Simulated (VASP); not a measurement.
Here is the system:

```yaml
crystal:
  lattice:
    - [0.00000, 3.07196, 3.07196]
    - [3.13465, -0.06269, 3.13465]
    - [3.13465, 3.13465, -0.06269]
  atoms:
    - { symbol: Hg, position: [0.00000, 0.00000, 0.00000] }
    - { symbol: Se, position: [0.25000, 0.25000, 0.25000] }
```

All values below come from PBE GGA, VASP's PBE PAW potentials (set 64) (plane waves; VASP). Settings: 480 eV cut-off, 10×10×10 Γ-centred mesh, first-order Methfessel-Paxton smearing of 0.10 eV, potentials Hg Se.

### Question
Give the stress tensor in GPa (positive for a compressed cell).

### Answer

```
0.10  0.00  0.00
0.00  0.14  1.34
0.00  1.34  0.14
```
The pressure is its mean diagonal, 0.13 GPa.

The compound is HgSe in the zinc blende structure. This cell was strained or had an atom moved on purpose.
